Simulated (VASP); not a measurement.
Calculation: PBE GGA, VASP's PBE PAW potentials (set 64) (plane waves; VASP).

Input for VASP

INCAR:
```
ALGO  =  Normal   ! blocked Davidson
LCHARG  =  F
ISMEAR  =  0
NELECT  =  27.98
LREAL  =  F   ! projection in real space or not
SYSTEM  =  Sn
LWAVE  =  F
ISIF  =  2
NELM  =  100
LASPH  =  T   ! aspherical one-centre terms
EDIFF  =  1E-6
ENCUT  =  400   ! plane-wave cut-off (eV)
GGA  =  PE   ! PBE
LMAXMIX  =  4
PREC  =  Accurate
SIGMA  =  0.05
```

File KPOINTS:
```
Automatic mesh
0
Gamma
6 6 6
0 0 0
```

### POSCAR
```
Sn
1
    0.0000000000     3.2665100000     3.2526990000
    3.2590530000     0.0000000000     3.2526990000
    3.2590530000     3.2665100000     0.0000000000
Sn
2
Direct
  0.0000000000   0.0000000000   0.0000000000
  0.2366050000   0.2633950000   0.2633950000
```

POTCAR, in this order: Sn_d (PBE.64 set). Program: vasp_std.

Output

File OSZICAR:
```
       N       E                     dE             d eps       ncg     rms          rms(c)
DAV:   1     0.193111642209E+03    0.19311E+03   -0.12752E+04  2450   0.182E+03
DAV:   2     0.103907889311E+02   -0.18272E+03   -0.18058E+03  2450   0.405E+02
DAV:   3    -0.720565270456E+01   -0.17596E+02   -0.17528E+02  2764   0.139E+02
DAV:   4    -0.773837573039E+01   -0.53272E+00   -0.53222E+00  2800   0.265E+01
DAV:   5    -0.775867819879E+01   -0.20302E-01   -0.20302E-01  3268   0.470E+00    0.320E+00
DAV:   6    -0.772088244902E+01    0.37796E-01   -0.28952E-02  2978   0.245E+00    0.188E+00
DAV:   7    -0.770133857288E+01    0.19544E-01   -0.51305E-02  2566   0.258E+00    0.170E-01
DAV:   8    -0.770314627146E+01   -0.18077E-02   -0.54893E-03  2644   0.963E-01    0.659E-02
DAV:   9    -0.770365956518E+01   -0.51329E-03   -0.71242E-04  3066   0.158E-01    0.191E-02
DAV:  10    -0.770366984454E+01   -0.10279E-04   -0.47387E-05  2850   0.790E-02    0.510E-03
DAV:  11    -0.770367496617E+01   -0.51216E-05   -0.10545E-05  1960   0.209E-02    0.214E-03
DAV:  12    -0.770367539855E+01   -0.43238E-06   -0.31432E-07  1774   0.582E-03
   1 F= -.77036754E+01 E0= -.77032444E+01  d E =-.862012E-03
```

**OUTCAR**
```
------------------------ aborting loop because EDIFF is reached ----------------------------------------
  FORCE on cell =-STRESS in cart. coord.  units (eV):
  Direction    XX          YY          ZZ          XY          YZ          ZX
  --------------------------------------------------------------------------------------
  Total        0.9241444      0.9392950      0.9907475      0.0000000     -0.8311838      0.0000000
  in kB       21.3796768     21.7301780     22.9205112      0.0000000    -19.2290740      0.0000000
  external PRESSURE =      22.0101220 kB  Pullay stress =       0.0000000 kB
  volume of cell :       69.25
      direct lattice vectors                 reciprocal lattice vectors
     0.000000000  3.266510000  3.252699000    -0.153418800  0.153068566  0.153718497
     3.259053000  0.000000000  3.252699000     0.153418800 -0.153068566  0.153718497
     3.259053000  3.266510000  0.000000000     0.153418800  0.153068566 -0.153718497
 POSITION                                       TOTAL-FORCE (eV/Angst)
 -----------------------------------------------------------------------------------
      0.00000      0.00000      0.00000         0.651020     -0.000000      0.000000
      1.71684      1.63325      1.62635        -0.651020      0.000000      0.000000
 -----------------------------------------------------------------------------------
    total drift:                                0.000053     -0.000001     -0.000001
  FREE ENERGIE OF THE ION-ELECTRON SYSTEM (eV)
  ---------------------------------------------------
  free  energy   TOTEN  =        -7.7036753986 eV

  energy  without entropy=       -7.7028133861  energy(sigma->0) =       -7.70324439
```
(Selected blocks of OUTCAR.)

**OUTCAR**
```
 val. band max:        5.3569848315   @ k =  -0.0000   0.1667  -0.0000

 cond. band min:       5.3666223739   @ k =   0.5000   0.0000  -0.0000


 Fermi energy:         5.3597644880

 k-point     1 :       0.0000    0.0000    0.0000
  band No.  band energies     occupation
      1     -16.1840      2.00000
      2     -16.1657      2.00000
      3     -16.1335      2.00000
      4     -16.1049      2.00000
      5     -16.1009      2.00000
      6     -15.8195      2.00000
      7     -15.8006      2.00000
      8     -15.7972      2.00000
      9     -15.7940      2.00000
     10     -15.7898      2.00000
     11      -5.0131      2.00000
     12       4.7754      2.00000
     13       5.3149      1.79525
     14       5.6073      0.00000
     15       5.8693      0.00000
     16       7.4316      0.00000
     17       7.6539      0.00000
     18       7.9056      0.00000

 k-point     2 :       0.1667    0.0000    0.0000
  band No.  band energies     occupation
      1     -16.1956      2.00000
      2     -16.1726      2.00000
      3     -16.1279      2.00000
      4     -16.0875      2.00000
      5     -16.0819      2.00000
      6     -15.8307      2.00000
      7     -15.8274      2.00000
      8     -15.8222      2.00000
      9     -15.7763      2.00000
     10     -15.7646      2.00000
     11      -4.7567      2.00000
     12       2.7967      2.00000
     13       4.9432      2.00000
     14       5.2734      1.98543
     15       5.9553      0.00000
     16       8.0707      0.00000
     17       8.4144      0.00000
     18       8.8476      0.00000

 k-point     3 :      -0.0000    0.1667   -0.0000
  band No.  band energies     occupation
      1     -16.1971      2.00000
      2     -16.1718      2.00000
      3     -16.1562      2.00000
      4     -16.0750      2.00000
      5     -16.0738      2.00000
      6     -15.8444      2.00000
      7     -15.8365      2.00000
      8     -15.7975      2.00000
      9     -15.7750      2.00000
...
```

The cell is charged, with a uniform compensating background. Unless said otherwise, spin-orbit coupling is left out, though it shifts the bands of the heavy elements here.

The compound is Sn in the diamond structure, grey tin, stable below 13 °C. The cell was not relaxed at this level, atoms are displaced from their ideal sites. The run is one of a series of settings (NELECT = 27.98 against the base run), some of them coarse on purpose.
